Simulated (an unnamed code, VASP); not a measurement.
# C213N2 (N-V-N) in two plane-wave programs, part 2 of 2

Wanted: the spread between two codes on one cell, functional and k mesh. The cell is taken from a series of runs on this material, whose earlier steps may have relaxed, scaled, displaced or heated it; both programs get it as it stands.

VASP 6.6.1 and the unnamed code.

So far: Set-up; the unnamed code: single point, PBE.

**3. VASP: single point, PBE**

Level of this step: PBE, zero-moment start; plane waves and PAW (C, N) (VASP).

The same cell, functional, mesh and smearing now go to VASP, with its own data sets.

Lines of VASP's logs that name or quote its potential files are left out.

File INCAR:

```
SYSTEM = C213N2
PREC = Accurate
ENCUT = 520
EDIFF = 1E-06
NELM = 200
ISMEAR = -1
SIGMA = 0.01
LREAL = Auto
ALGO = Normal
GGA = PE
NBANDS = 581
ISPIN = 2
MAGMOM = 0 0 0 0 0 0 0 0 0 0 0 0 0 0 0 0 0 0 0 0 0 0 0 0 0 0 0 0 0 0 0 0 0 0 0 0 0 0 0 0 0 0 0 0 0 0 0 0 0 0 0 0 0 0 0 0 0 0 0 0 0 0 0 0 0 0 0 0 0 0 0 0 0 0 0 0 0 0 0 0 0 0 0 0 0 0 0 0 0 0 0 0 0 0 0 0 0 0 0 0 0 0 0 0 0 0 0 0 0 0 0 0 0 0 0 0 0 0 0 0 0 0 0 0 0 0 0 0 0 0 0 0 0 0 0 0 0 0 0 0 0 0 0 0 0 0 0 0 0 0 0 0 0 0 0 0 0 0 0 0 0 0 0 0 0 0 0 0 0 0 0 0 0 0 0 0 0 0 0 0 0 0 0 0 0 0 0 0 0 0 0 0 0 0 0 0 0 0 0 0 0 0 0 0 0 0 0 0 0 0 0 0 0 0 0
LORBIT = 11
LWAVE = .FALSE.
LCHARG = .FALSE.
ISIF = 2
NUPDOWN = 0
LASPH = .TRUE.
GGA_COMPAT = .FALSE.
```

File POSCAR:

```
C213N2
1.0
   10.7146870143      0.0000000000      0.0000000000
    0.0000000000     10.7146870143      0.0000000000
    0.0000000000      0.0000000000     10.7146870143
C N
213 2
Direct
    0.9999627506      0.9998638793      0.0000612639
    0.9998376070      0.1664705170      0.1666686238
[... 9 atom lines left out ...]
    0.1663945321      0.1659179459      0.3329335198
[... 3 atom lines left out ...]
    0.2518823670      0.2506352913      0.4137027282
[... 10 atom lines left out ...]
    0.1663946031      0.3327355715      0.1661156815
[... 3 atom lines left out ...]
    0.2518840665      0.4135044528      0.2508321132
[... 3 atom lines left out ...]
    0.1694650037      0.3351053016      0.4982438881
    0.1694668041      0.4980480466      0.3353010319
    0.0840482207      0.4165778851      0.4167734408
[... 1 atom line left out ...]
    0.2518845162      0.4196473953      0.5827122830
    0.2518862439      0.5825169280      0.4198421516
[... 3 atom lines left out ...]
    0.1663968284      0.5004182023      0.6674309202
[... 14 atom lines left out ...]
    0.1663967227      0.6672354968      0.5006130090
[... 14 atom lines left out ...]
    0.3330453794      0.1653114426      0.1655087747
[... 3 atom lines left out ...]
    0.4139342386      0.2496359392      0.2498353670
[... 3 atom lines left out ...]
    0.3344071486      0.1674057224      0.4990467349
[... 1 atom line left out ...]
    0.4987886046      0.1673022299      0.3339938335
    0.4167186911      0.0832682115      0.4166917275
    0.4180315337      0.2498341589      0.5835183819
[... 1 atom line left out ...]
    0.5815231751      0.2508502989      0.4176565303
[... 9 atom lines left out ...]
    0.3344083629      0.4988496233      0.1676023503
    0.4987883850      0.3337939078      0.1675002957
[... 1 atom line left out ...]
    0.4167185542      0.4164930936      0.0834661190
    0.4180321562      0.5833205559      0.2500311157
    0.5815223252      0.4174556005      0.2510508107
[... 1 atom line left out ...]
    0.5071736845      0.3230733440      0.5102778745
    0.5071731331      0.5100781143      0.3232717403
    0.4139364671      0.5835178860      0.5837153004
    0.5815244443      0.4156987075      0.5825042255
    0.5815241718      0.5823035092      0.4158980969
    0.3344085773      0.3343059786      0.6659447503
[... 2 atom lines left out ...]
    0.4987901573      0.4993598368      0.6660501425
    0.4167194659      0.4166611900      0.7500836143
[... 5 atom lines left out ...]
    0.4999355184      0.6683464073      0.1650057406
[... 5 atom lines left out ...]
    0.3344100044      0.6657488521      0.3345019242
[... 1 atom line left out ...]
    0.4987904504      0.6658527712      0.4995578472
[... 1 atom line left out ...]
    0.4167203087      0.7498861754      0.4168579300
[... 3 atom lines left out ...]
    0.3330475950      0.6678431049      0.6680383529
[... 16 atom lines left out ...]
    0.6673240368      0.1654343514      0.5003042989
[... 15 atom lines left out ...]
    0.6673248420      0.5001050604      0.1656325462
[... 6 atom lines left out ...]
    0.6652222261      0.3339458749      0.3341455415
    0.6652237464      0.4992089011      0.4994077015
[... 2 atom lines left out ...]
    0.7491645153      0.4165775203      0.4167767694
[... 3 atom lines left out ...]
    0.6673244955      0.3330509774      0.6679191708
[... 15 atom lines left out ...]
    0.6673256803      0.6677202320      0.3332483186
[... 15 atom lines left out ...]
    0.3295083314      0.3265151017      0.3267120817
    0.3295082228      0.5066393891      0.5068334656
```

File KPOINTS:

```
Automatic mesh
0
Gamma
1 1 1
0 0 0
```

Potentials, in the order of the species: C and N (PBE family, release 64).

Command:

```sh
$ export OMP_NUM_THREADS=3
$ mpirun -np 1 vasp_gam
```

Output:

```text
[banner, memory and clock lines left out]
running    1 mpi-ranks, on    1 nodes
[...]
Offloading initialized ...    1 GPUs detected
[...]
LDA part: xc-table for (Slater+PW92), standard interpolation
 POSCAR, INCAR and KPOINTS ok, starting setup
[...]
entering main loop
       N       E                     dE             d eps       ncg     rms          rms(c)
DAV:   1     0.618136631082E+04    0.61814E+04   -0.52571E+05  2324   0.155E+03
DAV:   2    -0.141641798127E+04   -0.75978E+04   -0.71184E+04  3054   0.354E+02
DAV:   3    -0.199960659542E+04   -0.58319E+03   -0.57643E+03  2920   0.932E+01
DAV:   4    -0.201378219357E+04   -0.14176E+02   -0.14106E+02  2912   0.158E+01
[...]
DAV:  13    -0.194610785732E+04   -0.79050E-04   -0.92330E-05  2888   0.158E-02    0.119E-02
DAV:  14    -0.194610785801E+04   -0.69083E-06   -0.16025E-05  2904   0.575E-03    0.626E-03
DAV:  15    -0.194610785752E+04    0.49120E-06   -0.16547E-06  1984   0.191E-03
   1 F= -.19461079E+04 E0= -.19461079E+04  d E =-.628239E-11  mag=     0.0000
```

Parts of OUTCAR (step 3):

```text
 magnetization (x)
# of ion       s       p       d       tot
------------------------------------------
    1       -0.000  -0.000   0.000  -0.000
    2       -0.000  -0.000   0.000  -0.000
    3       -0.000  -0.000   0.000  -0.000
    4       -0.000  -0.000   0.000  -0.000
    5       -0.000  -0.000   0.000  -0.000
    6       -0.000   0.000   0.000   0.000
[...]
213       -0.000  -0.000   0.000  -0.000
  214        0.000  -0.000   0.000  -0.000
  215        0.000  -0.000   0.000  -0.000
--------------------------------------------------
tot         -0.000  -0.000   0.000  -0.000
```

The run ends at a pressure of 0.70 GPa, with forces up to 2.3 eV/Å.

**4. Comparison**

Known differences besides the potentials themselves: the cutoff is 420 eV in the unnamed code and 520 eV in VASP (PREC = Accurate, projectors in real space). Total energies have different zeros and are not compared.

Forces on 10 of the 215 atoms, those with the largest forces and the largest differences (eV/Å; atoms numbered as in POSCAR):

```tsv
atom	unnamed code x, y, z	VASP x, y, z
C16	-0.121, -0.010, -0.320	-0.118, -0.005, -0.297
C78	-0.197, 0.023, 0.023	-0.172, 0.024, 0.024
C86	-1.035, 0.212, -0.212	-1.050, 0.206, -0.206
C92	0.425, 0.125, -0.125	0.425, 0.126, -0.126
C102	-1.035, -0.212, 0.212	-1.050, -0.206, 0.206
C105	1.319, 1.353, -1.353	1.311, 1.368, -1.368
C106	1.319, -1.353, 1.353	1.311, -1.368, 1.368
C107	-0.197, -0.023, -0.023	-0.172, -0.024, -0.024
N214	-0.493, 0.030, 0.030	-0.498, 0.030, 0.030
N215	-0.493, -0.030, -0.030	-0.498, -0.030, -0.030
```

The forces differ by 3.9 meV/Å r.m.s., which is 2.5 % of the r.m.s. force of 0.155 eV/Å (both taken over all components).

**5. Results**

| Property | Result |
| --- | --- |
| r.m.s. force difference (single point, PBE) | 3.9 meV/Å |

What this shows: The r.m.s. force difference is 3.9 meV/Å (single point, PBE), within the 12 meV/Å picked in this series as the mark of a large difference. How closely two codes agree says nothing of how well the functional describes the real material.

[Lines on the potential files, build, host, timing and source positions are cut from VASP's logs without a mark.]

[Logs are printed without paths, hosts, clocks, repeated set-up lines and the standing remarks that a program may print on its own settings, such as how far it seeks lower states.]

[Hosts, paths, dates, database ids (printed as entryN), source tags and the programs' standing remarks are cut or masked in the printed files.]

[VASP runs that did not converge can be left out without a line of their own.]
